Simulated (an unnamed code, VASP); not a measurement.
**Cross-check of AlPt3N between VASP and the unnamed code**

Wanted: the spread between two codes on one cell, functional and k mesh. The cell is generated by rule, not measured, and may not be a known phase. The cell is taken from a series of runs on this material, whose earlier steps may have relaxed, scaled, displaced or heated it; both programs get it as it stands.

Main program and level: unnamed code; plane waves, with VASP 6.6.1 beside it; RPBE.

The structure was built from a prototype and need not be the compound's stable phase.

## 1. The starting structure

It takes space group Amm2 (No. 38, orthorhombic). Conventional cell: a = 4.209 Å, b = 5.952 Å, c = 5.952 Å, α = 90.00°, β = 90.00°, γ = 90.00°. Nearest to Al lie 1 Pt at 2.63 Å. Nearest to Pt lie 2 N at 1.94 to 2.31 Å. Nearest to Pt lie 2 N at 2.14 Å. Nearest to N lie 6 Pt at 1.94 to 2.31 Å. Farther neighbours and most contacts between anions are not listed.

As a file:

```cif
data_structure
_symmetry_space_group_name_H-M 'P 1'
_symmetry_Int_Tables_number 1
_cell_length_a 4.2086
_cell_length_b 4.2086
_cell_length_c 4.2086
_cell_angle_alpha 90.000
_cell_angle_beta 90.000
_cell_angle_gamma 90.000
_cell_volume 74.55
loop_
_atom_site_label
_atom_site_type_symbol
_atom_site_fract_x
_atom_site_fract_y
_atom_site_fract_z
_atom_site_occupancy
Al1 Al 0.00000 0.95229 0.95229 1
Pt2 Pt 0.50000 0.50987 0.99071 1
Pt3 Pt 0.50000 0.99071 0.50987 1
Pt4 Pt 0.00000 0.50987 0.50987 1
N5 N 0.50000 0.44624 0.44624 1
```

## 2. VASP: single point, RPBE, pair 1

A single point takes one fixed geometry, so differences don't come from the geometry; what else differs is listed under the comparison.

Lines of VASP's logs that name or quote its potential files are left out.

Input file INCAR:

```
SYSTEM = AlPt3N
PREC = Accurate
ENCUT = 600
EDIFF = 1E-06
NELM = 120
ISMEAR = 1
SIGMA = 0.2
LREAL = .FALSE.
ALGO = Normal
GGA = RP
NBANDS = 25
LASPH = .TRUE.
LORBIT = 11
LWAVE = .FALSE.
LCHARG = .FALSE.
ISIF = 2
GGA_COMPAT = .FALSE.
KPAR = 2
```

Input file POSCAR:

```
AlPt3N
1.0
    4.2086436197      0.0000000000      0.0000000000
    0.0000000000      4.2086436197      0.0000000000
    0.0000000000      0.0000000000      4.2086436197
Al Pt N
1 3 1
Direct
    0.0000000000      0.9522932982      0.9522932982
    0.5000000000      0.5098720760      0.9907142902
    0.5000000000      0.9907142902      0.5098720760
    0.0000000000      0.5098720760      0.5098720760
    0.5000000000      0.4462358445      0.4462358445
```

Input file KPOINTS:

```
Automatic mesh
0
Gamma
8 8 8
0 0 0
```

PAW data sets: Al, Pt and N (PBE family, release 64).

Run with:

```sh
mpirun -np 2 vasp_std
```

Numbers of over 12 decimals in the logs are rounded to 6 here.

Log:

```text
[banner, memory and clock lines left out]
running    2 mpi-ranks, on    1 nodes
 distrk:  each k-point on    1 cores,    2 groups
 distr:  one band on    1 cores,    1 groups

 POSCAR found type information on POSCAR AlPtN
 POSCAR found :  3 types and       5 ions
|                                                                             |
|               ----> ADVICE to this user running VASP <----                  |
|                                                                             |
|     You enforced a specific xc type in the INCAR file but a different       |
|     [... a line on the potential file left out ...]
|     I HOPE YOU KNOW WHAT YOU ARE DOING!                                     |
|                                                                             |

 LDA part: xc-table for (Slater+PW92), standard interpolation
 POSCAR, INCAR and KPOINTS ok, starting setup
 FFT: planning ... GRIDC
 FFT: planning ... GRID_SOFT
 FFT: planning ... GRID
 WAVECAR not read
 entering main loop
       N       E                     dE             d eps       ncg     rms          rms(c)
DAV:   1     0.237903965357E+03    0.23790E+03   -0.20231E+04  5250   0.158E+03
DAV:   2    -0.155127960877E+02   -0.25342E+03   -0.24334E+03  6118   0.316E+02
DAV:   3    -0.278598396963E+02   -0.12347E+02   -0.12079E+02  6419   0.692E+01
DAV:   4    -0.280425011366E+02   -0.18266E+00   -0.18217E+00  6006   0.911E+00
DAV:   5    -0.280447872571E+02   -0.22861E-02   -0.22840E-02  6588   0.100E+00    0.277E+01
DAV:   6    -0.263565331440E+02    0.16883E+01   -0.93324E+00  6401   0.223E+01    0.145E+01
DAV:   7    -0.261101074991E+02    0.24643E+00   -0.13756E+00  6536   0.890E+00    0.935E+00
DAV:   8    -0.260642579848E+02    0.45850E-01   -0.20266E-01  5575   0.299E+00    0.647E-01
DAV:   9    -0.260582705291E+02    0.59875E-02   -0.38630E-02  6204   0.152E+00    0.370E-01
DAV:  10    -0.260576858168E+02    0.58471E-03   -0.55343E-03  5841   0.723E-01    0.193E-01
DAV:  11    -0.260575233123E+02    0.16250E-03   -0.11331E-03  6337   0.235E-01    0.602E-02
DAV:  12    -0.260574931754E+02    0.30137E-04   -0.11451E-04  6671   0.801E-02    0.224E-02
DAV:  13    -0.260574924863E+02    0.68914E-06   -0.23519E-05  5929   0.272E-02    0.790E-03
DAV:  14    -0.260574929730E+02   -0.48671E-06   -0.13090E-06  3175   0.705E-03
   1 F= -.26057493E+02 E0= -.26057745E+02  d E =0.757245E-03
```

Parts of OUTCAR (step 2):

```text
ion  position               nearest neighbor table
   1  0.000  0.952  0.952-   4 2.63   3 2.81   2 2.81   2 2.81   3 2.81   4 3.00   4 3.00   2 3.16
                             2 3.16   3 3.16   3 3.16   4 3.32
   2  0.500  0.510  0.991-   5 1.94   5 2.31   1 2.81   1 2.81   3 2.86   4 2.92   4 2.92   3 2.98
                             3 2.98   4 3.03   4 3.03   3 3.09   1 3.16   1 3.16
   3  0.500  0.991  0.510-   5 1.94   5 2.31   1 2.81   1 2.81   2 2.86   4 2.92   4 2.92   2 2.98
                             2 2.98   4 3.03   4 3.03   2 3.09   1 3.16   1 3.16
   4  0.000  0.510  0.510-   5 2.14   5 2.14   1 2.63   2 2.92   2 2.92   3 2.92   3 2.92   1 3.00
                             1 3.00   3 3.03   2 3.03   2 3.03   3 3.03   1 3.32
   5  0.500  0.446  0.446-   2 1.94   3 1.94   4 2.14   4 2.14   3 2.31   2 2.31

  LATTYP: Found a simple cubic cell.
 ALAT       =     4.2086436197

 Subroutine GETGRP returns: Found  4 space group operations
 (whereof  4 operations were pure point group operations)

The static configuration has the point symmetry C_2v.

 Found    105 irreducible k-points:

   k-points           NKPTS =    105   k-points in BZ     NKDIM =    105   number of bands    NBANDS=     25

   dimension x,y,z NGX =    36 NGY =   36 NGZ =   36
   dimension x,y,z NGXF=    72 NGYF=   72 NGZF=   72

   ENCUT  =  600.0 eV  44.10 Ry    6.64 a.u.   8.41  8.41  8.41*2*pi/ulx,y,z

   NELECT =      38.0000    total number of electrons

 k-points in reciprocal lattice and weights: Automatic mesh
   0.00000000  0.00000000  0.00000000       0.002
   0.12500000  0.00000000  0.00000000       0.004
   0.00000000  0.12500000  0.00000000       0.008
   0.25000000  0.00000000  0.00000000       0.004
   0.00000000  0.25000000  0.00000000       0.008
   0.37500000  0.00000000  0.00000000       0.004
   0.00000000  0.37500000  0.00000000       0.008
   0.50000000  0.00000000  0.00000000       0.002
   0.00000000  0.50000000  0.00000000       0.004
[...]
0.37500000  0.50000000  0.50000000       0.004
   0.50000000  0.50000000  0.50000000       0.002

 average (electrostatic) potential at core
       1 -72.5661       2 -64.9275       3 -64.9275       4 -64.8695       5 -61.9194

 E-fermi :   9.5121

 k-point     1 :       0.0000    0.0000    0.0000
  band No.  band energies     occupation
    ...
     15       7.7787      2.00000
     16       8.5546      2.00000
     17       8.5849      2.00000
     18       8.6613      2.00000
     19       8.6650      2.00000
     20      10.2729     -0.00000
     21      10.6200     -0.00000
     22      10.7559     -0.00000
     23      10.8704     -0.00000
     24      13.4281     -0.00000
    ...

 k-point     2 :       0.1250    0.0000    0.0000
  band No.  band energies     occupation
    ...
     15       7.6077      2.00000
     16       8.4804      2.00000
     17       8.5080      2.00000
     18       8.5191      2.00000
     19       8.8589      2.00004
     20      10.1444     -0.00007
     21      10.4227     -0.00000
     22      10.8754     -0.00000
     23      11.3435     -0.00000
     24      13.6174      0.00000
    ...

 k-point     3 :       0.0000    0.1250    0.0000
  band No.  band energies     occupation
    ...
     15       7.6228      2.00000
     16       8.5127      2.00000
     17       8.5840      2.00000
     18       8.6388      2.00000
     19       8.6827      2.00000
     20      10.2713     -0.00000
     21      10.4650     -0.00000
     22      11.0096     -0.00000
     23      11.1416     -0.00000
     24      13.5786      0.00000
    ...

  Total       -0.6318813      3.2379707      3.2379707     -0.0000000     -0.6527939      0.0000000
  in kB      -13.5806211     69.5916348     69.5916348     -0.0000000    -14.0300825      0.0000000
  external PRESSURE =      41.8675495 kB  Pullay stress =       0.0000000 kB

  energy-cutoff  :      600.00
  volume of cell :       74.55
      direct lattice vectors                 reciprocal lattice vectors
     4.208643620  0.000000000  0.000000000     0.237606243  0.000000000  0.000000000
     0.000000000  4.208643620  0.000000000     0.000000000  0.237606243  0.000000000
     0.000000000  0.000000000  4.208643620     0.000000000  0.000000000  0.237606243

 POSITION                                       TOTAL-FORCE (eV/Angst)
 -----------------------------------------------------------------------------------
      0.00000      4.00786      4.00786         0.000000     -0.150816     -0.150816
      2.10432      2.14587      4.16956         0.000000      0.241445     -1.236032
      2.10432      4.16956      2.14587         0.000000     -1.236032      0.241445
      0.00000      2.14587      2.14587         0.000000     -0.025495     -0.025495
      2.10432      1.87805      1.87805         0.000000      1.170897      1.170897
 -----------------------------------------------------------------------------------
    total drift:                                0.000000     -0.000750     -0.000750

  FREE ENERGIE OF THE ION-ELECTRON SYSTEM (eV)
  ---------------------------------------------------
  free  energy   TOTEN  =       -26.0574929730 eV

  energy  without entropy=      -26.0582502176  energy(sigma->0) =      -26.05774539

 total charge
# of ion       s       p       d       tot
------------------------------------------
    1        0.370   0.269   0.000   0.639
    2        0.628   0.545   8.191   9.364
    3        0.628   0.545   8.191   9.364
    4        0.571   0.511   8.192   9.274
    5        1.224   2.425   0.000   3.649
--------------------------------------------------
tot          3.421   4.294  24.575  32.290

[... 3 further parts left out ...]
```

The run ends at a pressure of 4.19 GPa, with forces up to 1.7 eV/Å.

## 3. The unnamed code: single point, RPBE, pair 1

The unnamed code runs on its default PAW (the set named soft_2) files.

The same cell, functional, mesh and smearing now go to the unnamed code, which takes its cutoff from its data sets.

Input file input.yaml:

```yaml
crystal:
  lattice:
    - [4.2086436197, 0.0, 0.0]
    - [0.0, 4.2086436197, 0.0]
    - [0.0, 0.0, 4.2086436197]
  atoms:
    - { symbol: Al, position: [0.0, -0.0477067018, -0.0477067018] }
    - { symbol: Pt, position: [0.5, 0.509872076, -0.0092857098] }
    - { symbol: Pt, position: [0.5, -0.0092857098, 0.509872076] }
    - { symbol: Pt, position: [0.0, 0.509872076, 0.509872076] }
    - { symbol: "N", position: [0.5, 0.4462358445, 0.4462358445] }
kpoints:
  mp_grid: { grid: [8, 8, 8] }
hamiltonian:
  xc: rpbe
scf:
  occupations: { method: methfessel_paxton, width: 0.2 }
output:
  forces: true
  stress: true
  eigenvalues: true
```

Run with:

```sh
dft run input.yaml --threads 8 --pin off --max-ram 14336MiB --backend cpu --events-out ev --progress --plain --runs-dir out
```

Log:

```text
Engine: dft, aarch64-unknown-linux-gnu
Pseudopotentials: kind: paw
Pseudopotential: Al, paw, valence charge 3, recommended cutoff 420 eV (normal), Al.paw
Pseudopotential: Pt, paw, valence charge 18, recommended cutoff 420 eV (normal), Pt.paw
Pseudopotential: N, paw, valence charge 5, recommended cutoff 420 eV (normal), N.paw
Functional definition: RPBE
  parameter kappa = 0.804
  parameter beta = 0.066725
  exchange = rpbe_x(kappa = kappa, mu = beta*pi^2/3)
  correlation = pbe_c(beta = beta)
Crystal: 5 atoms, lattice volume = 74.546 Å³
Basis set: ecut = 420 eV, 1419 PW (Γ), exchange–correlation on 60×60×60 points (8 copies of the dense FFT grid, shifted against one another)
Bands: 38, of which v1, the nominal top of the filled ones, is band 31 counted from 1 (30 counted from 0)
Symmetry: 4 space group operations
Space group: Amm2 (ITA 38), of the structure as read, at distance tolerance 4.2e-5 Å
k-points: 105 of 512 (time reversal used)
Non-local potential: Al, projectors of the file, l = 0: 2, l = 1: 2, l = 2: 1
Non-local potential: Pt, projectors of the file, l = 0: 3, l = 1: 2, l = 2: 2, l = 3: 1
Non-local potential: N, projectors of the file, l = 0: 2, l = 1: 2, l = 2: 1
PAW form: soft (Blöchl's): semilocal exchange-correlation on the pseudo side does not see the compensation charge
PAW frozen core: Al, regenerated for the run's functional, and the local potential with it (the file was generated under x = pbe(κ = 0.804, μ = 0.219515), c = pbe(β = 0.066725))
PAW frozen core: Pt, regenerated for the run's functional, and the local potential with it (the file was generated under x = pbe(κ = 0.804, μ = 0.219515), c = pbe(β = 0.066725))
PAW frozen core: N, regenerated for the run's functional, and the local potential with it (the file was generated under x = pbe(κ = 0.804, μ = 0.219515), c = pbe(β = 0.066725))
PAW one-centre angular grid: Al, 110 points (default); XC on 64 Gauss nodes
PAW one-centre angular grid: Pt, 590 points (default); XC on 64 Gauss nodes
PAW one-centre angular grid: N, 110 points (default); XC on 64 Gauss nodes
Initial density: superposition of atomic densities (neutral atoms: chi_scale 0, normalization atom), corrected by the library's trained network
Initial wavefunctions: pseudopotential atomic-orbital guess
Functional: x = rpbe, c = pbe(β = 0.066725)
SCF iter   1: F=—  HF=-38534.542149 eV  |F-HF|=—  |Δ(HF+E_count)|=         —  Δρ=1.01e-2  dr2=8.77e-2  ethr=1.77e-3  ⟨swp⟩=5.6  Hψ=14873  notcnv=0
preconditioner: auto → Kerker (q_TF=auto, 2.646 Å⁻¹)  [metal: Δε(μ)=0.011 eV  Ē_g=8.130 eV  σ=0.200 eV  W_gap=0.05  n_scr=26 (ndim 8)  ℏωp=26.5 eV  f_vac=0.000  D(μ)=2.44/eV (n_scr^D=18)]
SCF iter   2: F=—  HF=-38534.530427 eV  |F-HF|=—  |Δ(HF+E_count)|=   1.17e-2  S|Δr|=    0.00e0  Δρ=5.60e-3  dr2=3.08e-2  ethr=1.41e-4  ⟨swp⟩=1.0  Hψ=4830  notcnv=0
SCF iter   3: F=—  HF=-38534.523677 eV  |F-HF|=—  |Δ(HF+E_count)|=   6.75e-3  S|Δr|=    0.00e0  Δρ=1.11e-3  dr2=2.02e-3  ethr=4.97e-5  ⟨swp⟩=2.3  Hψ=5230  notcnv=0
SCF iter   4: F=—  HF=-38534.522964 eV  |F-HF|=—  |Δ(HF+E_count)|=   7.13e-4  S|Δr|=    0.00e0  Δρ=2.99e-4  dr2=7.45e-5  ethr=3.26e-6  ⟨swp⟩=2.1  Hψ=4967  notcnv=0
SCF iter   5: F=—  HF=-38534.522959 eV  |F-HF|=—  |Δ(HF+E_count)|=   4.89e-6  S|Δr|=    0.00e0  Δρ=5.60e-5  dr2=2.40e-6  ethr=1.20e-7  ⟨swp⟩=2.0  Hψ=5228  notcnv=0
SCF iter   6: F=—  HF=-38534.522959 eV  |F-HF|=—  |Δ(HF+E_count)|=   1.05e-7  S|Δr|=    0.00e0  Δρ=1.50e-5  dr2=2.43e-7  ethr=3.87e-9  ⟨swp⟩=2.3  Hψ=5619  notcnv=0
SCF iter   7: F=-38534.522959 eV  HF=-38534.522959 eV  |F-HF|=9.04e-9  |Δ(HF+E_count)|=   1.89e-8  S|Δr|=    0.00e0  Δρ=4.15e-6  dr2=2.29e-8  ethr=1.61e-10  ⟨swp⟩=7.8  Hψ=14889  notcnv=0
SCF 1 converged in 7 iterations: F = -38534.522959 eV  dr2 = 2.29e-8
  greatest PAW one-centre occupation: 1.000 electrons in one spin orbital (limit 2), on the Pt atom at site 2 (counted from 0), in its partial waves of l = 0
SCF converged after 7 iterations
Stability not checked: this state was not tested for a lower state beside it, because cold or Methfessel-Paxton smearing, or corrected tetrahedra, fill the levels in a way that the test cannot read (fill_not_monotonic; see scf.lower_state_search)
Free energy (F): -38534.522959 eV
Harris-Foulkes:  -38534.522959 eV  (|F-HF|=9.04e-9)
Internal energy: -38534.523839 eV  (E = F + TS)
E sigma→0 (E₀):  -38534.523179 eV
Entropy (-TS):   0.000880 eV (0.176 meV/atom)
Fermi energy:    17.167536 eV
--- Per-component energies (eV) ---
  E_band       = -663.275218
  E_kinetic    = 2068.353793
  E_local      = -6726.521056  (includes V_loc(G=0)·N_el)
  E_nonlocal   = 654.500565
  E_hartree    = 2618.859092
  E_xc         = -884.409216
  E_vxc        = -1011.244939  (∫ρ·V_xc dr)
  E_paw        = -29002.243228  (= ΣΔE_a)
  E_vpaw       = -886.082691  (= ΣTr[D̂ρ^β])
  E_aug_tail   = 0.000681  (compensation charges beyond the density's cutoff)
  E_ewald      = -7262.916953
  E_core_change = -0.147516  (= ΣΔE_core)
  E_smearing   = 0.000880  (= −TS)
  E_closure    = -0.000000  (closes the sum)
  Σ components = -38534.522959   (vs F -38534.522959, Δ=0.00e0)
--- Forces (eV/Å), atoms counted from 1 ---
  atom   1  Al     0.00000000    -0.14469092    -0.14469092
  atom   2  Pt     0.00000000     0.21901503    -1.11890547
  atom   3  Pt     0.00000000    -1.11890547     0.21901503
  atom   4  Pt     0.00000000    -0.03573000    -0.03573000
  atom   5  N      0.00000000     1.08033876     1.08033876
  max |Σ_I F_I| component: 2.74e-5 eV/Å
--- Stress (GPa, compression-positive) ---
       -1.218187       0.000000       0.000000
        0.000000       6.832663      -1.289474
        0.000000      -1.289474       6.832663
  P = ⅓ Tr σ = 4.1490 GPa (41.490 kbar)
--- Band table (eV; the first three rows and the last of 105) ---
  k-point 0: bands = [... 27 lower, 16.2090, 16.2416, 16.3005, 16.3165, 17.9353, 18.2707, 18.4041, 18.5249, ... 3 higher]
  k-point 1: bands = [... 27 lower, 16.1501, 16.2402, 16.2936, 16.3389, 17.9260, 18.1311, 18.6574, 18.7939, ... 3 higher]
  k-point 2: bands = [... 27 lower, 15.7825, 16.2438, 16.3792, 16.3926, 17.7723, 18.3502, 19.3453, 19.4190, ... 3 higher]
  k-point 104: bands = [... 27 lower, 15.0089, 16.0906, 16.0925, 16.1110, 17.5100, 17.6705, 17.6785, 18.4402, ... 3 higher]
```

The job ended after 2.8 s (8 threads of Arm Neoverse V2, shared host; peak memory 0.53 GiB).

The run ends at a pressure of 4.15 GPa, with forces up to 1.5 eV/Å.

## 4. Differences

Known differences besides the potentials themselves: the data sets hold 62 valence electrons in the unnamed code (on its default PAW (the set named soft_2) files) and 38 in VASP; the cutoff is 420 eV in the unnamed code and 600 eV in VASP; the unnamed code makes its cores anew for this functional, VASP keeps those of its PBE data sets. Total energies have different zeros and are not compared.

Both answers:

```
      quantity  unnamed  VASP  difference
pressure (GPa)    4.15  4.19       -0.04
```

Forces (eV/Å; atoms numbered as in POSCAR):

```csv
atom,"unnamed code x, y, z","VASP x, y, z"
Al1,"0.000, -0.145, -0.145","0.000, -0.151, -0.151"
Pt2,"0.000, 0.219, -1.119","0.000, 0.241, -1.236"
Pt3,"0.000, -1.119, 0.219","0.000, -1.236, 0.241"
Pt4,"0.000, -0.036, -0.036","0.000, -0.025, -0.025"
N5,"0.000, 1.080, 1.080","0.000, 1.171, 1.171"
```

The forces differ by 55 meV/Å r.m.s., which is 8.7 % of the r.m.s. force of 0.630 eV/Å (both taken over all components).

## 5. Other set-ups

Further runs change the set-up of one program: the unnamed code's method, potentials or start, or VASP's data sets, cutoff or form of LDA. The table gives the unnamed code less VASP for each quantity, since a change that brings one quantity closer may part another.

```
                                       run  r.m.s. force difference (meV/Å)  pressure (GPa)
                                  as above                               55          -0.038
VASP with the data sets Al, Pt_sv_GW and N                               16            0.71
```

## 6. The unnamed code: single point, RPBE, pair 2

A single point takes one fixed geometry, so differences don't come from the geometry; what else differs is listed under the comparison. This pair takes another cell of the material, with 10 atoms against 5 for the pair before.

The cell is taken from a series of runs on this material, whose earlier steps may have relaxed, scaled, displaced or heated it; both programs get it as it stands.

Input file input.yaml:

```yaml
crystal:
  lattice:
    - [4.2086436197, 0.0, 0.0]
    - [0.0, 4.2086436197, 0.0]
    - [0.0, 0.0, 8.4172872394]
  atoms:
    - { symbol: Al, position: [0.0, 0.0, 0.0] }
    - { symbol: Al, position: [0.0, 0.0, 0.5] }
    - { symbol: Pt, position: [0.5, 0.5, 0.5] }
    - { symbol: Pt, position: [0.5, 0.5, 0.0] }
    - { symbol: Pt, position: [0.50388863, 0.0014845897, 0.25] }
    - { symbol: Pt, position: [0.49611137, -0.0014845897, 0.75] }
    - { symbol: Pt, position: [-0.0014845897, 0.49611137, 0.25] }
    - { symbol: Pt, position: [0.0014845897, 0.50388863, 0.75] }
    - { symbol: "N", position: [0.4932794806, 0.5067205194, 0.25] }
    - { symbol: "N", position: [0.5067205194, 0.4932794806, 0.75] }
kpoints:
  mp_grid: { grid: [8, 8, 4] }
hamiltonian:
  xc: rpbe
scf:
  occupations: { method: methfessel_paxton, width: 0.2 }
output:
  forces: true
  stress: true
  eigenvalues: true
```

Log:

```text
[...]
Crystal: 10 atoms, lattice volume = 149.093 Å³
Basis set: ecut = 420 eV, 2881 PW (Γ), exchange–correlation on 60×60×120 points (8 copies of the dense FFT grid, shifted against one another)
Bands: 75, of which v1, the nominal top of the filled ones, is band 62 counted from 1 (61 counted from 0)
Symmetry: 8 space group operations
[...]
k-points: 63 of 256
[...]
k-point 0: bands = [... 58 lower, 16.3970, 16.3986, 16.3994, 16.4037, 17.9184, 17.9823, 17.9836, 18.0641, ... 9 higher]
  k-point 1: bands = [... 58 lower, 16.3207, 16.3235, 16.4037, 16.4042, 17.6239, 17.7717, 18.2774, 18.2975, ... 9 higher]
  k-point 2: bands = [... 58 lower, 16.1771, 16.1771, 16.4040, 16.4040, 17.5587, 17.5587, 18.5672, 18.5672, ... 9 higher]
  k-point 62: bands = [... 58 lower, 16.6784, 16.6784, 16.6823, 16.6823, 17.0981, 17.0981, 19.1862, 19.1862, ... 9 higher]
[key lines of the parts left out:]
SCF converged after 7 iterations
Free energy (F): -77069.127245 eV
Fermi energy:    17.153983 eV
P = ⅓ Tr σ = 0.0221 GPa (0.221 kbar)
```

The job ended after 4.5 s (8 threads of Arm Neoverse V2, shared host; peak memory 1 GiB).

The run ends at a pressure of 0.02 GPa, with forces up to 0.14 eV/Å.

(Part 1 of 2 ends here.)

[Lines on the potential files, build, host, timing and source positions are cut from VASP's logs without a mark.]

[Logs are printed without paths, hosts, clocks, repeated set-up lines and the standing remarks that a program may print on its own settings, such as how far it seeks lower states.]

[Hosts, paths, dates, database ids (printed as entryN), source tags and the programs' standing remarks are cut or masked in the printed files.]

[VASP runs that did not converge can be left out without a line of their own.]
